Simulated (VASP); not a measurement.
Here is the system:

```
MnAs
1.0
    1.89720    -3.28605     0.00000
    1.89720     3.28605     0.00000
    0.00000     0.00000     5.81400
Mn As
2 2
Direct
  0.00000   0.00000   0.50000
  0.00000   0.00000   0.00000
  0.33333   0.66667   0.25000
  0.66667   0.33333   0.75000
```
Starting moments (μB, in the order of the record's atoms Mn Mn As As): 3.6 3.6 0.0 0.0.

These are PBE GGA + U (Dudarev), VASP's PBE PAW potentials (set 64) (plane waves; VASP) values and carry that method's errors. Numerical set-up: 400 eV cut-off, 8×8×5 Γ-centred mesh, first-order Methfessel-Paxton smearing of 0.10 eV, potentials Mn_pv As, U − J: Mn 3.00 eV.

The moments were started parallel, and other spin orders were not tried in this run.

Problem. Give the stress tensor in GPa (positive for a compressed cell).

Solution. 
```
2.74  0.00  0.00
0.00  2.74  0.00
0.00  0.00  4.29
```
The pressure is its mean diagonal, 3.26 GPa.

The compound is MnAs in the NiAs type structure. The cell was not relaxed at this level. The run is one of a series of settings (LDAU = .TRUE., LDAUJ = 0 0, LDAUL = 2 -1, LDAUTYPE = 2, LDAUU = 3.0 0 against the base run), some of them coarse on purpose.
